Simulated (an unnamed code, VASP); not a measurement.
**Cross-check of ZnIn between VASP and the unnamed code**

Aim: how closely do two programs agree when they are given the same cell, functional and k mesh? The cell is generated by rule, not measured, and may not be a known phase. The cell is taken from a series of runs on this material, whose earlier steps may have relaxed, scaled, displaced or heated it; both programs get it as it stands.

Program: the unnamed code. Level of theory: plane waves, with VASP 6.6.1 beside it; PBE. Results are calculated unless marked as measured.

The structure was built from a prototype and need not be the compound's stable phase.

**1. The starting structure**

The structure is cubic, space group Fm-3m (No. 225). Conventional cell: a = 5.027 Å, b = 5.027 Å, c = 5.027 Å, α = 90.00°, β = 90.00°, γ = 90.00°. Nearest to In lie 6 Zn at 2.51 Å. Nearest to Zn lie 6 In at 2.51 Å. Farther neighbours are not listed.

**2. The unnamed code: single point, PBE**

The unnamed code runs on its default PAW (the set named soft_2) files.

A single point takes one fixed geometry, so differences don't come from the geometry; what else differs is listed under the comparison.

Contents of input.yaml:

```yaml
crystal:
  lattice:
    - [0.0, 2.51326, 2.51326]
    - [2.51326, 0.0, 2.51326]
    - [2.51326, 2.51326, 0.0]
  atoms:
    - { symbol: In, position: [0.0, 0.0, 0.0] }
    - { symbol: Zn, position: [0.5, 0.5, 0.5] }
kpoints:
  mp_grid: { grid: [6, 6, 6] }
hamiltonian:
  xc: pbe
scf:
  occupations: { method: gaussian, width: 0.1 }
output:
  forces: true
  stress: true
  eigenvalues: true
```

Run with:

```sh
$ dft run input.yaml --threads 4 --pin off --max-ram 8192MiB --backend cpu --events-out ev --progress --plain --runs-dir out
```

Numbers of over 12 decimals in the logs are rounded to 6 here.

What it wrote:

```text
Engine: dft, aarch64-unknown-linux-gnu
Pseudopotentials: kind: paw
Pseudopotential: In, paw, valence charge 13, recommended cutoff 420 eV (normal), In.paw
Pseudopotential: Zn, paw, valence charge 12, recommended cutoff 420 eV (normal), Zn.paw
Functional definition: PBE
  parameter kappa = 0.804
  parameter beta = 0.066725
  exchange = pbe_x(kappa = kappa, mu = beta*pi^2/3)
  correlation = pbe_c(beta = beta)
Crystal: 2 atoms, lattice volume = 31.750 Å³
Basis set: ecut = 420 eV, 609 PW (Γ), exchange–correlation on 48×48×48 points (8 copies of the dense FFT grid, shifted against one another)
Bands: 17, of which v1, the nominal top of the filled ones, is band 13 counted from 1 (12 counted from 0)
Symmetry: 48 space group operations
Space group: Fm-3m (ITA 225), of the structure as read, at distance tolerance 3.2e-5 Å
k-points: 16 of 216
Non-local potential: In, projectors of the file, l = 0: 2, l = 1: 2, l = 2: 2, l = 3: 2
Non-local potential: Zn, projectors of the file, l = 0: 2, l = 1: 2, l = 2: 3, l = 3: 1
PAW form: soft (Blöchl's): semilocal exchange-correlation on the pseudo side does not see the compensation charge
PAW one-centre angular grid: In, 590 points (default); XC on 64 Gauss nodes
PAW one-centre angular grid: Zn, 590 points (default); XC on 64 Gauss nodes
Initial density: superposition of atomic densities (neutral atoms: chi_scale 0, normalization atom), corrected by the library's trained network
Initial wavefunctions: pseudopotential atomic-orbital guess
Functional: x = pbe(κ = 0.804, μ = 0.219515), c = pbe(β = 0.066725)
SCF iter   1: F=—  HF=-8915.290556 eV  |F-HF|=—  |Δ(HF+E_count)|=         —  Δρ=2.18e-3  dr2=1.18e-3  ethr=1.77e-3  ⟨swp⟩=5.4  Hψ=1317  notcnv=0
preconditioner: auto → none  [insulator: Δε(μ)=0.320 eV  Ē_g=16.667 eV  σ=0.100 eV  W_gap=0.75  n_scr=14 (ndim 8)  ℏωp=33.0 eV  f_vac=0.000  D(μ)=0.50/eV (n_scr^D=0)  ε∞_Penn≈4.9]
SCF iter   2: F=—  HF=-8915.290381 eV  |F-HF|=—  |Δ(HF+E_count)|=   1.75e-4  Δρ=1.05e-3  dr2=1.52e-4  ethr=4.70e-6  ⟨swp⟩=2.1  Hψ=584  notcnv=0
SCF iter   3: F=—  HF=-8915.290363 eV  |F-HF|=—  |Δ(HF+E_count)|=   1.83e-5  Δρ=3.43e-4  dr2=3.73e-5  ethr=6.08e-7  ⟨swp⟩=2.5  Hψ=443  notcnv=0
SCF iter   4: F=—  HF=-8915.290345 eV  |F-HF|=—  |Δ(HF+E_count)|=   1.79e-5  Δρ=2.42e-4  dr2=7.83e-6  ethr=1.49e-7  ⟨swp⟩=2.0  Hψ=377  notcnv=0
SCF iter   5: F=—  HF=-8915.290343 eV  |F-HF|=—  |Δ(HF+E_count)|=   1.82e-6  Δρ=2.82e-5  dr2=1.04e-7  ethr=3.13e-8  ⟨swp⟩=2.0  Hψ=345  notcnv=0
SCF iter   6: F=-8915.290343 eV  HF=-8915.290343 eV  |F-HF|=7.97e-10  |Δ(HF+E_count)|=   5.24e-8  Δρ=4.86e-6  dr2=4.50e-9  ethr=4.00e-10  ⟨swp⟩=6.5  Hψ=1236  notcnv=0
SCF 1 converged in 6 iterations: F = -8915.290343 eV  dr2 = 4.50e-9
  greatest PAW one-centre occupation: 0.982 electrons in one spin orbital (limit 2), on the Zn atom at site 1 (counted from 0), in its partial waves of l = 2
SCF converged after 6 iterations
Free energy (F): -8915.290343 eV
Harris-Foulkes:  -8915.290343 eV  (|F-HF|=7.97e-10)
Internal energy: -8915.287845 eV  (E = F + TS)
E sigma→0 (E₀):  -8915.289094 eV
Entropy (-TS):   -0.002498 eV (-1.249 meV/atom)
Fermi energy:    14.736078 eV
--- Per-component energies (eV) ---
  E_band       = 112.057286
  E_kinetic    = 382.170174
  E_local      = -2393.736869  (includes V_loc(G=0)·N_el)
  E_nonlocal   = 974.781219
  E_hartree    = 997.095399
  E_xc         = -358.662746
  E_vxc        = -159.288484  (∫ρ·V_xc dr)
  E_paw        = -5974.398998  (= ΣΔE_a)
  E_vpaw       = -686.062076  (= ΣTr[D̂ρ^β])
  E_aug_tail   = -0.000339  (compensation charges beyond the density's cutoff)
  E_ewald      = -2542.535686
  E_smearing   = -0.002498  (= −TS)
  E_closure    = 0.000000  (closes the sum)
  Σ components = -8915.290343   (vs F -8915.290343, Δ=0.00e0)
--- Forces (eV/Å), atoms counted from 1 ---
  atom   1  In    -0.00000000     0.00000000     0.00000000
  atom   2  Zn     0.00000000    -0.00000000     0.00000000
  max |Σ_I F_I| component: 4.15e-29 eV/Å
--- Stress (GPa, compression-positive) ---
       41.375793       0.000000       0.000000
       -0.000000      41.375793       0.000000
        0.000000      -0.000000      41.375793
  P = ⅓ Tr σ = 41.3758 GPa (413.758 kbar)
--- Band table (eV; the first three rows and the last of 16) ---
  k-point 0: bands = [... 9 lower, 6.7767, 6.7767, 19.3614, 19.3614, 19.3614, 23.5184, 25.0886, 25.0886]
  k-point 1: bands = [... 9 lower, 6.6840, 6.6840, 16.1839, 19.3492, 19.3492, 22.7034, 24.5706, 24.5706]
  k-point 2: bands = [... 9 lower, 6.6435, 6.6435, 11.7378, 19.6142, 19.6142, 22.2185, 22.2185, 22.2871]
  k-point 15: bands = [... 9 lower, 6.7171, 10.6119, 10.8160, 12.2860, 12.7787, 21.0052, 22.6254, 27.0563]
```

Run time: 0.28 s. Hardware: 4 threads of Arm Neoverse V2, shared host; peak memory 0.3 GiB.

The run ends at a pressure of 41.38 GPa.

**3. VASP: single point, PBE**

The same cell, functional, mesh and smearing now go to VASP, with its own data sets.

Lines of VASP's logs that name or quote its potential files are left out.

Contents of INCAR:

```
SYSTEM = ZnIn
PREC = Accurate
ENCUT = 500
EDIFF = 1E-06
NELM = 120
ISMEAR = 0
SIGMA = 0.1
LREAL = .FALSE.
ALGO = Normal
GGA = PE
NBANDS = 18
LORBIT = 11
LWAVE = .FALSE.
LCHARG = .FALSE.
ISIF = 2
LASPH = .TRUE.
GGA_COMPAT = .FALSE.
```

Contents of POSCAR:

```
ZnIn
1.0
    0.0000000000      2.5132600000      2.5132600000
    2.5132600000      0.0000000000      2.5132600000
    2.5132600000      2.5132600000      0.0000000000
In Zn
1 1
Direct
    0.0000000000      0.0000000000      0.0000000000
    0.5000000000      0.5000000000      0.5000000000
```

Contents of KPOINTS:

```
Automatic mesh
0
Gamma
6 6 6
0 0 0
```

The projector-augmented-wave data sets are In_d and Zn (PBE family, release 64).

Run with:

```sh
$ mpirun -np 1 vasp_std
```

What it wrote:

```text
[banner, memory and clock lines left out]
running    1 mpi-ranks, on    1 nodes
 distrk:  each k-point on    1 cores,    1 groups
 distr:  one band on    1 cores,    1 groups

 POSCAR found type information on POSCAR InZn
 POSCAR found :  2 types and       2 ions
 LDA part: xc-table for (Slater+PW92), standard interpolation
 POSCAR, INCAR and KPOINTS ok, starting setup
 FFT: planning ... GRIDC
 FFT: planning ... GRID_SOFT
 FFT: planning ... GRID
 WAVECAR not read
 entering main loop
       N       E                     dE             d eps       ncg     rms          rms(c)
DAV:   1     0.154195810523E+03    0.15420E+03   -0.12051E+04   600   0.208E+03
DAV:   2     0.612072992747E+01   -0.14808E+03   -0.14500E+03   578   0.358E+02
DAV:   3    -0.216484443569E+01   -0.82856E+01   -0.82544E+01   680   0.975E+01
DAV:   4    -0.231852938821E+01   -0.15368E+00   -0.15363E+00   664   0.124E+01
DAV:   5    -0.232574446264E+01   -0.72151E-02   -0.72148E-02   738   0.249E+00    0.662E+00
DAV:   6    -0.210606373944E+01    0.21968E+00   -0.84061E-01   632   0.208E+01    0.377E+00
DAV:   7    -0.207705959102E+01    0.29004E-01   -0.70637E-02   740   0.635E+00    0.173E+00
DAV:   8    -0.206864420407E+01    0.84154E-02   -0.90452E-03   840   0.154E+00    0.341E-01
DAV:   9    -0.206825875990E+01    0.38544E-03   -0.99810E-04   830   0.635E-01    0.186E-01
DAV:  10    -0.206818669881E+01    0.72061E-04   -0.11700E-04   618   0.127E-01    0.355E-02
DAV:  11    -0.206818612926E+01    0.56955E-06   -0.74694E-06   908   0.427E-02
   1 F= -.20681861E+01 E0= -.20669371E+01  d E =-.249807E-02
```

Parts of OUTCAR (step 3):

```text
ion  position               nearest neighbor table
   1  0.000  0.000  0.000-   2 2.51   2 2.51   2 2.51   2 2.51   2 2.51   2 2.51
   2  0.500  0.500  0.500-   1 2.51   1 2.51   1 2.51   1 2.51   1 2.51   1 2.51

  LATTYP: Found a face centered cubic cell.
 ALAT       =     5.0265200000

 Subroutine GETGRP returns: Found 48 space group operations
 (whereof 48 operations were pure point group operations)

The static configuration has the point symmetry O_h .

 Found     16 irreducible k-points:

   k-points           NKPTS =     16   k-points in BZ     NKDIM =     16   number of bands    NBANDS=     18

   dimension x,y,z NGX =    28 NGY =   28 NGZ =   28
   dimension x,y,z NGXF=    56 NGYF=   56 NGZF=   56

   ENCUT  =  500.0 eV  36.75 Ry    6.06 a.u.   6.48  6.48  6.48*2*pi/ulx,y,z

   NELECT =      25.0000    total number of electrons

 k-points in reciprocal lattice and weights: Automatic mesh
   0.00000000  0.00000000  0.00000000       0.005
   0.16666667  0.00000000  0.00000000       0.037
   0.33333333  0.00000000  0.00000000       0.037
   0.50000000  0.00000000  0.00000000       0.019
   0.16666667  0.16666667  0.00000000       0.028
   0.33333333  0.16666667  0.00000000       0.111
   0.50000000  0.16666667  0.00000000       0.111
  -0.33333333  0.16666667  0.00000000       0.111
  -0.16666667  0.16666667  0.00000000       0.056
[...]
-0.33333333  0.33333333  0.16666667       0.111
  -0.33333333  0.50000000  0.16666667       0.056

 average (electrostatic) potential at core
       1 -92.9854       2 -31.9203

 E-fermi :   8.7109

 k-point     1 :       0.0000    0.0000    0.0000
  band No.  band energies     occupation
    ...
      7       0.5452      2.00000
      8       0.5452      2.00000
      9       0.5452      2.00000
     10       0.7119      2.00000
     11       0.7119      2.00000
     12      13.3447      0.00000
     13      13.3447      0.00000
     14      13.3447      0.00000
     15      17.5408      0.00000
     16      19.0884      0.00000
    ...

 k-point     2 :       0.1667    0.0000    0.0000
  band No.  band energies     occupation
    ...
      7       0.5053      2.00000
      8       0.5289      2.00000
      9       0.5289      2.00000
     10       0.6193      2.00000
     11       0.6193      2.00000
     12      10.1612      0.00000
     13      13.3292      0.00000
     14      13.3292      0.00000
     15      16.7031      0.00000
     16      18.5698      0.00000
    ...

 k-point     3 :       0.3333    0.0000    0.0000
  band No.  band energies     occupation
    ...
      8       0.3512      2.00000
      9       0.4917      2.00000
     10       0.5779      2.00000
     11       0.5779      2.00000
     12       5.7107      2.00000
     13      13.5901      0.00000
     14      13.5901      0.00000
     15      16.2027      0.00000
     16      16.2027      0.00000
     17      16.2715      0.00000
    ...

  Total        8.2515467      8.2515467      8.2515467      0.0000000      0.0000000      0.0000000
  in kB      416.3932602    416.3932602    416.3932602      0.0000000      0.0000000      0.0000000
  external PRESSURE =     416.3932602 kB  Pullay stress =       0.0000000 kB

  energy-cutoff  :      500.00
  volume of cell :       31.75
      direct lattice vectors                 reciprocal lattice vectors
     0.000000000  2.513260000  2.513260000    -0.198944797  0.198944797  0.198944797
     2.513260000  0.000000000  2.513260000     0.198944797 -0.198944797  0.198944797
     2.513260000  2.513260000  0.000000000     0.198944797  0.198944797 -0.198944797

 POSITION                                       TOTAL-FORCE (eV/Angst)
 -----------------------------------------------------------------------------------
      0.00000      0.00000      0.00000         0.000000      0.000000     -0.000000
      2.51326      2.51326      2.51326        -0.000000     -0.000000      0.000000
 -----------------------------------------------------------------------------------
    total drift:                                0.000000      0.000000      0.000000

  FREE ENERGIE OF THE ION-ELECTRON SYSTEM (eV)
  ---------------------------------------------------
  free  energy   TOTEN  =        -2.0681861293 eV

  energy  without entropy=       -2.0656880549  energy(sigma->0) =       -2.06693709

 total charge
# of ion       s       p       d       tot
------------------------------------------
    1        0.986   0.880   9.899  11.765
    2        0.746   0.586   9.738  11.071
--------------------------------------------------
tot          1.733   1.466  19.636  22.835

[... 3 further parts left out ...]
```

The k-mesh is coarse for a metal.

The run ends at a pressure of 41.64 GPa.

**4. Comparison**

Known differences besides the potentials themselves: the cutoff is 420 eV in the unnamed code and 500 eV in VASP. Total energies have different zeros and are not compared.

Both answers:

| quantity | unnamed code | VASP | difference |
| --- | --- | --- | --- |
| pressure (GPa) | 41.38 | 41.64 | -0.26 |

**5. Summary of results**

| Quantity | Value |
| --- | --- |
| difference in pressure (single point, PBE) | -0.26 GPa |

In words: The difference in pressure is -0.26 GPa (single point, PBE), within the 1 GPa picked in this series as the mark of a large difference. Such differences can come from data sets, numerical settings and the points named under the comparisons, not from the functional's error against experiment.

[Lines on the potential files, build, host, timing and source positions are cut from VASP's logs without a mark.]

[Logs are printed without paths, hosts, clocks, repeated set-up lines and the standing remarks that a program may print on its own settings, such as how far it seeks lower states.]

[Hosts, paths, dates, database ids (printed as entryN), source tags and the programs' standing remarks are cut or masked in the printed files.]

[VASP runs that did not converge can be left out without a line of their own.]
